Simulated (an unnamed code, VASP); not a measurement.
# Cross-check of Ga2Se3 (alpha-Ga2Se3 ferroelectric layer bilayer, AB) between VASP and the unnamed code, part 2 of 2

Wanted: the spread between two codes on one cell, functional and k mesh. The structure shown is the start of the unnamed-code relaxation below; VASP solves that cell, so the two are compared at the walk's first step.

VASP 6.6.1 and the unnamed code.

So far: The starting structure; the unnamed code: relaxation, PBE with D4; VASP: single point, PBE with D4, start cell.

## 3. VASP: single point, PBE with D4, start cell (continued)

Level of this step: PBE with D4; plane waves and PAW (Se, Ga_d) (VASP).

Numbers of over 12 decimals in the logs are rounded to 6 here.

From OUTCAR (step 3):

```text
ion  position               nearest neighbor table
   1  0.000  0.000  0.372-   7 2.54   7 2.54   7 2.54
   2  0.333  0.667  0.430-   7 2.42   8 2.77   8 2.77   8 2.77
   3  0.000  0.000  0.476-   8 2.55   8 2.55   8 2.55
   4  0.667  0.333  0.524-   9 2.54   9 2.54   9 2.54
   5  0.000  0.000  0.582-   9 2.42  10 2.77  10 2.77  10 2.77
   6  0.667  0.333  0.628-  10 2.55  10 2.55  10 2.55
   7  0.333  0.667  0.392-   2 2.42   1 2.54   1 2.54   1 2.54
   8  0.667  0.333  0.456-   3 2.55   3 2.55   3 2.55   2 2.77   2 2.77   2 2.77
   9  0.000  0.000  0.544-   5 2.42   4 2.54   4 2.54   4 2.54
  10  0.333  0.667  0.608-   6 2.55   6 2.55   6 2.55   5 2.77   5 2.77   5 2.77

  LATTYP: Found a hexagonal cell.
 ALAT       =     3.8400000000
 C/A-ratio  =    16.5209106771

 Subroutine GETGRP returns: Found  6 space group operations
 (whereof  6 operations were pure point group operations)

The static configuration has the point symmetry C_3v.

 Found     19 irreducible k-points:

   k-points           NKPTS =     19   k-points in BZ     NKDIM =     19   number of bands    NBANDS=     54

   dimension x,y,z NGX =    28 NGY =   28 NGZ =  420
   dimension x,y,z NGXF=    56 NGYF=   56 NGZF=  840

   ENCUT  =  400.0 eV  29.40 Ry    5.42 a.u.   6.26  6.26103.46*2*pi/ulx,y,z

   NELECT =      88.0000    total number of electrons

 k-points in reciprocal lattice and weights: Automatic mesh
   0.00000000  0.00000000  0.00000000       0.007
   0.08333333 -0.00000000  0.00000000       0.042
   0.16666667 -0.00000000  0.00000000       0.042
   0.25000000 -0.00000000  0.00000000       0.042
   0.33333333 -0.00000000  0.00000000       0.042
   0.41666667 -0.00000000  0.00000000       0.042
   0.50000000 -0.00000000  0.00000000       0.021
   0.08333333  0.08333333  0.00000000       0.042
   0.16666667  0.08333333  0.00000000       0.083
[...]
0.33333333  0.25000000  0.00000000       0.083
   0.33333333  0.33333333  0.00000000       0.014

 dipolmoment           0.000000      0.000000      0.111152 electrons x Angstroem

 average (electrostatic) potential at core
       1 -61.6579       2 -60.8338       3 -60.8569       4 -60.9717       5 -60.1411
       6 -60.1229       7 -73.8824       8 -73.3845       9 -73.1736      10 -72.6771

 E-fermi :  -2.3979

 k-point     1 :       0.0000    0.0000    0.0000
  band No.  band energies     occupation
    ...
     41      -3.0337      1.99999
     42      -3.0337      1.99999
     43      -2.6465      1.98625
     44      -2.6465      1.98625
     45      -2.3495      0.55107
     46      -1.6828      0.00000
     47      -1.0446      0.00000
     48      -0.6486      0.00000
     49       0.3605      0.00000
     50       1.1113      0.00000
    ...

 k-point     2 :       0.0833   -0.0000    0.0000
  band No.  band energies     occupation
    ...
     40      -3.5121      2.00000
     41      -3.2791      2.00000
     42      -3.2474      2.00000
     43      -2.9034      1.99992
     44      -2.5731      1.94167
     45      -1.9174      0.00013
     46      -1.2330      0.00000
     47      -0.7764      0.00000
     48      -0.2686      0.00000
     49       0.6967      0.00000
    ...

 k-point     3 :       0.1667   -0.0000    0.0000
  band No.  band energies     occupation
    ...
     40      -3.6475      2.00000
     41      -3.6356      2.00000
     42      -3.4255      2.00000
     43      -3.2614      2.00000
     44      -2.5530      1.91401
     45      -1.4703      0.00000
     46      -0.7599      0.00000
     47      -0.6606      0.00000
     48       0.0451      0.00000
     49       0.4441      0.00000
    ...

  DFT-D4 for vdW energy calculation

  Edisp (eV):   -3.50419

  Total      -4.76634    -4.76634    -8.22158    -0.00000     0.00000     0.00000
  in kB      -9.42620    -9.42621   -16.25950    -0.00000     0.00000     0.00000
  external pressure =      -11.70 kB  Pullay stress =        0.00 kB

  energy-cutoff  :      400.00
  volume of cell :      810.14
      direct lattice vectors                 reciprocal lattice vectors
     3.840000000  0.000000000  0.000000000     0.260416667  0.150351612  0.000000000
    -1.920000000  3.325538000  0.000000000     0.000000000  0.300703225  0.000000000
     0.000000000  0.000000000 63.440297000     0.000000000  0.000000000  0.015762852

 POSITION                                       TOTAL-FORCE (eV/Angst)
 -----------------------------------------------------------------------------------
      0.00000      0.00000     23.60000        -0.000000      0.000000      0.785768
      0.00000      2.21702     27.25952        -0.000000     -0.000000     -0.184961
      0.00000      0.00000     30.17015        -0.000000      0.000000     -0.211057
      1.92000      1.10851     33.27015         0.000000      0.000000      0.794190
      0.00000      0.00000     36.92966        -0.000000     -0.000000     -0.197225
      1.92000      1.10851     39.84030         0.000000     -0.000000     -0.216629
      0.00000      2.21702     24.83952         0.000000      0.000000     -0.056854
      1.92000      1.10851     28.92015         0.000000      0.000000     -0.309553
      0.00000      0.00000     34.50966        -0.000000      0.000000     -0.098222
      0.00000      2.21702     38.59030        -0.000000      0.000000     -0.305457
 -----------------------------------------------------------------------------------
    total drift:                                0.000000      0.000033     -0.003506

  FREE ENERGIE OF THE ION-ELECTRON SYSTEM (eV)
  ---------------------------------------------------
  free  energy   TOTEN  =       -41.0462388040 eV

  energy  without entropy=      -41.0433522120  energy(sigma->0) =      -41.04479551

 vacuum level on the upper side and lower side of the slab         3.323         1.748

 total charge
# of ion       s       p       d       tot
------------------------------------------
    1        1.473   2.311   0.024   3.808
    2        1.471   2.327   0.025   3.823
    3        1.477   2.313   0.026   3.816
    4        1.476   2.305   0.026   3.807
    5        1.471   2.327   0.025   3.822
    6        1.475   2.313   0.025   3.813
    7        0.865   0.654  10.000  11.520
    8        0.817   0.610  10.017  11.444
    9        0.866   0.655  10.000  11.520
   10        0.815   0.611  10.017  11.443
--------------------------------------------------
tot         12.205  16.425  40.185  68.816

[... 3 further parts left out ...]
```

## 4. Differences

Known differences besides the potentials themselves: the unnamed code cuts the interaction across the vacuum, VASP repeats the sheet with a dipole correction (LDIPOL); the data sets hold 148 valence electrons in the unnamed code (on its default PAW (the set named soft_2) files) and 88 in VASP; the cutoff is 420 eV in the unnamed code and 400 eV in VASP. Total energies have different zeros and are not compared.

Forces (eV/Å; atoms numbered as in POSCAR):

| atom | unnamed code x, y, z | VASP x, y, z |
| --- | --- | --- |
| Se1 | 0.000, 0.000, 0.804 | 0.000, 0.000, 0.786 |
| Se2 | 0.000, 0.000, -0.195 | 0.000, 0.000, -0.185 |
| Se3 | 0.000, 0.000, -0.225 | 0.000, 0.000, -0.211 |
| Se4 | 0.000, 0.000, 0.810 | 0.000, 0.000, 0.794 |
| Se5 | 0.000, 0.000, -0.211 | 0.000, 0.000, -0.197 |
| Se6 | 0.000, 0.000, -0.233 | 0.000, 0.000, -0.217 |
| Ga7 | 0.000, 0.000, -0.050 | 0.000, 0.000, -0.057 |
| Ga8 | 0.000, 0.000, -0.301 | 0.000, 0.000, -0.310 |
| Ga9 | 0.000, 0.000, -0.097 | 0.000, 0.000, -0.098 |
| Ga10 | 0.000, 0.000, -0.302 | 0.000, 0.000, -0.305 |

The forces differ by 6.9 meV/Å r.m.s., which is 3.0 % of the r.m.s. force of 0.232 eV/Å (both taken over all components). Where the cell holds vacuum, a pressure given here is an average over it and none of the material.

## 5. Results

```
r.m.s. force difference (single point, PBE with D4, start cell) : 3.0 % of the r.m.s. force
```

**Reading.** The r.m.s. force difference is 3.0 % of the r.m.s. force (single point, PBE with D4, start cell), at about the 3 % picked in this series as the mark of a large difference. The data sets hold unlike numbers of valence electrons (148 in the unnamed code and 88 in VASP), so part of the differences may come from the potentials. How closely two codes agree says nothing of how well the functional describes the real material.

[Lines on the potential files, build, host, timing and source positions are cut from VASP's logs without a mark.]

[Logs are printed without paths, hosts, clocks, repeated set-up lines and the standing remarks that a program may print on its own settings, such as how far it seeks lower states.]

[Hosts, paths, dates, database ids (printed as entryN), source tags and the programs' standing remarks are cut or masked in the printed files.]

[VASP runs that did not converge can be left out without a line of their own.]
